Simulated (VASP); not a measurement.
# TaWN (an interface model) in VASP: a series of runs

Runs on TaWN (an interface model). Level: PBEsol. Tasks: single point.

Program: VASP 6.6.1. These are calculated values, not measurements. Logs are shortened: lines on timing, memory, paths and dates and some standing lists are left out, and cuts for length are marked.

### 1 The crystal as given

The cell holds a interface, 12 atoms: a = 3.093 Å, b = 3.093 Å, c = 25.778 Å, α = 90.00°, β = 90.00°, γ = 90.00°.

The cell was built by a generator and needn't be a form met in nature.

### 2 Single point, PBEsol

INCAR reads:

```
SYSTEM = TaWN
ALGO = Fast
DIPOL = 0.5 0.5 0.459
EDIFF = 1E-6
ENCUT = 520
GGA = PS
IDIPOL = 3
ISIF = 2
ISMEAR = 1
LASPH = .TRUE.
LCHARG = .FALSE.
LDIPOL = .TRUE.
LREAL = .FALSE.
LWAVE = .FALSE.
NBANDS = 72
NELM = 100
PREC = Accurate
SIGMA = 0.1
```

KPOINTS reads:

```
k-points
0
G
  12 12 1
  0 0 0
```

POSCAR reads:

```
TaWN
1.0
    3.0934661976      0.0000000000      0.0000000000
    0.0000000000      3.0934661976      0.0000000000
    0.0000000000      0.0000000000     25.7779452435
Ta N W
4 4 4
Direct
    0.0000000000      0.0000000000      0.2327571086
    0.5000000000      0.5000000000      0.3202188289
    1.0000000000      1.0000000000      0.3984745674
    0.5000000000      0.5000000000      0.4953541692
    0.5000000000      0.5000000000      0.2327571086
    0.0000000000      1.0000000000      0.3119377080
    0.5000000000      0.5000000000      0.4085421889
    0.0000000000      1.0000000000      0.4829384932
    0.0000000000      0.0000000000      0.5665521118
    0.5000000000      0.5000000000      0.6268430356
    1.0000000000      0.0000000000      0.6907750976
    0.5000000000      0.5000000000      0.7467189092
```

Potentials or basis: VASP PAW PBE potentials, release 64 (Ta_pv, N, W_sv).

Launch:

```
$ cat potpaw_PBE.64/Ta_pv/POTCAR potpaw_PBE.64/N/POTCAR potpaw_PBE.64/W_sv/POTCAR > POTCAR
$ mpirun -np 1 vasp_std > vasp.out
```

OUTCAR:

```text
SYSTEM = TaWN
   EDIFF = 1E-6
   ENCUT = 520
   GGA = PS
   ISIF = 2
   ISMEAR = 1
   LASPH = .TRUE.
   LREAL = .FALSE.
   NELM = 100
   PREC = Accurate

 ion  position               nearest neighbor table
   1  0.000  0.000  0.233-   6 2.04   5 2.19   5 2.19   5 2.19   5 2.19   2 3.14   2 3.14   2 3.14
                             2 3.14
   2  0.500  0.500  0.320-   6 2.20   6 2.20   6 2.20   6 2.20   5 2.25   7 2.28   3 2.98   3 2.98
                             3 2.98   3 2.98   1 3.14   1 3.14   1 3.14   1 3.14
   3  0.000  0.000  0.398-   8 2.18   7 2.20   7 2.20   7 2.20   7 2.20   6 2.23   2 2.98   2 2.98
                             2 2.98   2 2.98   4 3.32   4 3.32   4 3.32   4 3.32
   4  0.500  0.500  0.495-   8 2.21   8 2.21   8 2.21   8 2.21   7 2.24   9 2.86   9 2.86   9 2.86
                             9 2.86   3 3.32   3 3.32   3 3.32   3 3.32  10 3.39
   5  0.500  0.500  0.233-   1 2.19   1 2.19   1 2.19   1 2.19   2 2.25
   6  0.000  0.000  0.312-   1 2.04   2 2.20   2 2.20   2 2.20   2 2.20   3 2.23
   7  0.500  0.500  0.409-   3 2.20   3 2.20   3 2.20   3 2.20   4 2.24   2 2.28
   8  0.000  0.000  0.483-   9 2.16   3 2.18   4 2.21   4 2.21   4 2.21   4 2.21
   9  0.000  0.000  0.567-   8 2.16  10 2.68  10 2.68  10 2.68  10 2.68   4 2.86   4 2.86   4 2.86
                             4 2.86  11 3.20
  10  0.500  0.500  0.627-   9 2.68   9 2.68   9 2.68   9 2.68  11 2.74  11 2.74  11 2.74  11 2.74
                            12 3.09   4 3.39
  11  0.000  0.000  0.691-  12 2.62  12 2.62  12 2.62  12 2.62  10 2.74  10 2.74  10 2.74  10 2.74
                             9 3.20
  12  0.500  0.500  0.747-  11 2.62  11 2.62  11 2.62  11 2.62  10 3.09

  LATTYP: Found a simple tetragonal cell.
 ALAT       =     3.0934661976
 C/A-ratio  =     8.3330295523

  Lattice vectors:

 A1 = (   3.0934661976,   0.0000000000,   0.0000000000)
 A2 = (   0.0000000000,   3.0934661976,   0.0000000000)
 A3 = (   0.0000000000,   0.0000000000,  25.7779452435)

Analysis of symmetry for initial positions (statically):
=====================================================================
 Subroutine PRICEL returns:
 Original cell was already a primitive cell.

 Routine SETGRP: Setting up the symmetry group for a
 simple tetragonal supercell.

 Subroutine GETGRP returns: Found  8 space group operations
 (whereof  8 operations were pure point group operations)
 out of a pool of 16 trial point group operations.

The static configuration has the point symmetry C_4v.

Analysis of symmetry for dynamics (positions and initial velocities):
=====================================================================
 Subroutine PRICEL returns:
 Original cell was already a primitive cell.

 Routine SETGRP: Setting up the symmetry group for a
 simple tetragonal supercell.

 Subroutine GETGRP returns: Found  8 space group operations
 (whereof  8 operations were pure point group operations)
 out of a pool of 16 trial point group operations.

The dynamic configuration has the point symmetry C_4v.

 Subroutine INISYM returns: Found  8 space group operations
 (whereof  8 operations are pure point group operations),
 and found     1 'primitive' translations

----------------------------------------------------------------------------------------

                                     Primitive cell

  volume of cell :     246.6829

  direct lattice vectors                    reciprocal lattice vectors
     3.093466198  0.000000000  0.000000000     0.323261977  0.000000000  0.000000000
     0.000000000  3.093466198  0.000000000     0.000000000  0.323261977  0.000000000
     0.000000000  0.000000000 25.777945243     0.000000000  0.000000000  0.038792851

  length of vectors
     3.093466198  3.093466198 25.777945243     0.323261977  0.323261977  0.038792851

  position of ions in fractional coordinates (direct lattice)
     0.000000000  0.000000000  0.232757109
     0.500000000  0.500000000  0.320218829
     0.000000000  0.000000000  0.398474567
     0.500000000  0.500000000  0.495354169
     0.500000000  0.500000000  0.232757109
     0.000000000  0.000000000  0.311937708
     0.500000000  0.500000000  0.408542189
     0.000000000  0.000000000  0.482938493
     0.000000000  0.000000000  0.566552112
     0.500000000  0.500000000  0.626843036
     0.000000000  0.000000000  0.690775098
[... 39 lines left out ...]
 ===========================================

 Found     28 irreducible k-points:

 Following reciprocal coordinates:
            Coordinates               Weight
  0.000000  0.000000  0.000000      1.000000
  0.083333  0.000000  0.000000      4.000000
  0.166667  0.000000  0.000000      4.000000
  0.250000  0.000000  0.000000      4.000000
  0.333333  0.000000  0.000000      4.000000
  0.416667  0.000000  0.000000      4.000000
[... 16 lines left out ...]
  0.333333  0.333333  0.000000      4.000000
  0.416667  0.333333  0.000000      8.000000
 [... further k-points ...]
   k-points           NKPTS =     28   k-points in BZ     NKDIM =     28   number of bands    NBANDS=     72
   number of dos      NEDOS =    301   number of ions     NIONS =     12
   total plane-waves  NPLWV = 110592
   dimension x,y,z NGX =    24 NGY =   24 NGZ =  192
   dimension x,y,z NGXF=    48 NGYF=   48 NGZF=  384
   ions per type =               4   4   4
   NGX,Y,Z   is equivalent  to a cutoff of  12.90, 12.90, 12.38 a.u.
   NGXF,Y,Z  is equivalent  to a cutoff of  25.80, 25.80, 24.76 a.u.
 SYSTEM =  TaWN
   PREC   = accura    normal or accurate (medium, high low for compatibility)
   ISTART =      0    job   : 0-new  1-cont  2-samecut
   ICHARG =      2    charge: 1-file 2-atom 10-const
   ISPIN  =      1    spin polarized calculation?
   LNONCOLLINEAR =      F non collinear calculations
   LSORBIT =      F    spin-orbit coupling
   LASPH  =      T    aspherical Exc in radial PAW
   ENCUT  =  520.0 eV  38.22 Ry    6.18 a.u.   5.75  5.75 47.93*2*pi/ulx,y,z
   NELM   =    100;   NELMIN=  2; NELMDL= -5     # of ELM steps
   EDIFF  = 0.1E-05   stopping-criterion for ELM
   LREAL  =      F    real-space projection
   EDIFFG = 0.1E-04   stopping-criterion for IOM
   NSW    =      0    number of steps for IOM
   IBRION =     -1    ionic relax: 0-MD 1-quasi-New 2-CG
   NFREE  =      0    steps in history (QN), initial steepest desc. (CG)
   ISIF   =      2    stress and relaxation
   ISYM   =      2    0-nonsym 1-usesym 2-fastsym
   POTIM  = 0.5000    time-step for ionic-motion
   TEBEG  =    0.0;   TEEND  =   0.0 temperature during run
   PSTRESS=    0.0 pullay stress
   NELECT =     120.0000    total number of electrons
   NUPDOWN=      -1.0000    fix difference up-down
   EMIN   =  10.00;   EMAX   =-10.00  energy-range for DOS
   EFERMI =   0.00;   METHOD = LEGACY
   ISMEAR =     1;   SIGMA  =   0.10  broadening in eV -4-tet -1-fermi 0-gaus
   EFERMI_NEDOS =   21; number of points for ismear=-14 and -15
   IALGO  =     68    algorithm
   IMIX   =      4    mixing-type and parameters
     AMIX     =   0.40;   BMIX     =  1.00
     AMIX_MAG =   1.60;   BMIX_MAG =  1.00
  volume/ion in A,a.u.               =      20.56       138.72
  Fermi-wavevector in a.u.,A,eV,Ry     =   1.287525  2.433069 22.554647  1.657720
  Thomas-Fermi vector in A             =   2.419534
   LORBIT       =      0    0 simple, 1 ext, 2 COOP (PROOUT), +10 PAW based schemes
   GGA     = PS    functional components
   LHFCALC =     F    Hartree Fock is set to
   AEXX    =    0.0000 exact exchange contribution
   IVDW    =     0    specifies the selected vdW correction
   LEPSILON=     F    determine dielectric tensor
   LRPA    =     F    only Hartree local field effects (RPA)
 non-spin polarized calculation
 RMM-DIIS sequential band-by-band and
 Methfessel and Paxton  Order N= 1 SIGMA  =   0.10
  energy-cutoff  :      520.00
  volume of cell :      246.68
 maximum number of plane-waves:      6700
 NGX is ok and might be reduce to    24
   NGX = 11   NGY = 11   NGZ = 95

 dipolmoment           0.000000      0.000000     -0.008110 electrons x Angstroem

 number of electron     120.0000021 magnetization

 dipolmoment           0.000000      0.000000      0.030266 electrons x Angstroem

 Free energy of the ion-electron system (eV)
  ---------------------------------------------------
  ext. energy  EPLUGINS =         0.00000000
  ---------------------------------------------------
  free energy    TOTEN  =      -144.67272597 eV

  energy without entropy =     -144.67481283  energy(sigma->0) =     -144.67342159

 E-fermi :   4.5169     XC(G=0):  -9.0109

 val. band max:        4.5137288965   @ k =   0.4167   0.0000   0.0000
 cond. band min:       4.5546361562   @ k =   0.5000   0.0000   0.0000
 fundamental gap:      0.0409072597
 Fermi energy:         4.5169317398

 k-point     1 :       0.0000    0.0000    0.0000
  band No.  band energies     occupation
      1     -69.3404      2.00000
      2     -69.2000      2.00000
      3     -69.1033      2.00000
      4     -68.9982      2.00000
      5     -33.9251      2.00000
      6     -33.7377      2.00000
[... 1789 lines left out ...]
     71       8.0226      0.00000
     72       8.3203      0.00000

 [... further k-points ...]

------------------------ aborting loop because EDIFF is reached ----------------------------------------

 vacuum level on the upper side and lower side of the slab       (xc-potential included)        -0.269        -0.703

  FORCE on cell =-STRESS in cart. coord.  units (eV):
  Direction    XX          YY          ZZ          XY          YZ          ZX
  --------------------------------------------------------------------------------------
  -------------------------------------------------------------------------------------
  Total       -4.8422210     -4.8422210      0.8235981      0.0000000      0.0000000      0.0000000
  in kB      -31.4496734    -31.4496734      5.3491755      0.0000000      0.0000000      0.0000000
  external PRESSURE =     -19.1833905 kB  Pullay stress =       0.0000000 kB

 VOLUME and BASIS-vectors are now :
 -----------------------------------------------------------------------------
  energy-cutoff  :      520.00
  volume of cell :      246.68
      direct lattice vectors                 reciprocal lattice vectors
     3.093466198  0.000000000  0.000000000     0.323261977  0.000000000  0.000000000
     0.000000000  3.093466198  0.000000000     0.000000000  0.323261977  0.000000000
     0.000000000  0.000000000 25.777945243     0.000000000  0.000000000  0.038792851

 POSITION                                       TOTAL-FORCE (eV/Angst)
 -----------------------------------------------------------------------------------
      0.00000      0.00000      6.00000        -0.000000     -0.000000      0.806148
      1.54673      1.54673      8.25458        -0.000000      0.000000      0.015171
      0.00000      0.00000     10.27186        -0.000000      0.000000     -0.012646
      1.54673      1.54673     12.76921        -0.000000     -0.000000      0.031488
      1.54673      1.54673      6.00000        -0.000000      0.000000     -0.901952
      0.00000      0.00000      8.04111        -0.000000     -0.000000      0.008221
      1.54673      1.54673     10.53138        -0.000000      0.000000      0.005234
      0.00000      0.00000     12.44916         0.000000      0.000000     -0.019605
      0.00000      0.00000     14.60455        -0.000000      0.000000      0.012259
      1.54673      1.54673     16.15873        -0.000000     -0.000000      0.004935
      0.00000      0.00000     17.80676        -0.000000      0.000000     -0.014751
      1.54673      1.54673     19.24888         0.000000      0.000000      0.065496
 -----------------------------------------------------------------------------------
    total drift:                                0.000000     -0.000000     -0.001671

  FREE ENERGIE OF THE ION-ELECTRON SYSTEM (eV)
  ---------------------------------------------------
  free  energy   TOTEN  =      -144.6727259716 eV

  energy  without entropy=     -144.6748128268  energy(sigma->0) =     -144.67342159

 vacuum level on the upper side and lower side of the slab         8.141         7.699
```

It took 17 min on 1 thread of Intel Xeon Platinum 8488C (Sapphire Rapids), shared host; peak memory 0.57 GiB.

What came out:

- Free energy: -144.6727 eV
- Largest force: 0.902 eV/Å
- Band gap on the k mesh: none (metal or under the smearing width)

Forces in eV/Å, atoms in the order of the input:
```
Ta   0.000  0.000  0.806
Ta   0.000  0.000  0.015
Ta   0.000  0.000 -0.013
Ta   0.000  0.000  0.031
N    0.000  0.000 -0.902
N    0.000  0.000  0.008
N    0.000  0.000  0.005
N    0.000  0.000 -0.020
W    0.000  0.000  0.012
W    0.000  0.000  0.005
W    0.000  0.000 -0.015
W    0.000  0.000  0.065
```

Levels at points of the mesh, in eV from the Fermi level:
| k point | band 55 | band 56 | band 57 | band 58 | band 59 | band 60 | band 61 | band 62 | band 63 | band 64 |
| --- | --- | --- | --- | --- | --- | --- | --- | --- | --- | --- |
| (0.00, 0.00, 0.00) | -1.29 | -1.29 | -0.88 | -0.88 | -0.72 | -0.48 | -0.42 | -0.42 | -0.33 | -0.14 |
| (0.50, 0.00, 0.00) | -0.81 | -0.55 | -0.18 | 0.04 | 0.60 | 0.64 | 0.78 | 1.18 | 1.21 | 1.59 |
| (0.50, 0.50, 0.00) | -2.15 | -2.15 | -0.58 | -0.58 | -0.35 | -0.35 | 2.22 | 2.23 | 2.34 | 2.34 |

Caveat: the PAW data sets were made with another functional, which shifts forces and pressure a little. Spin-orbit coupling is left out, which matters for the levels of Ta, W.

(Part 1 of 2 ends here.)
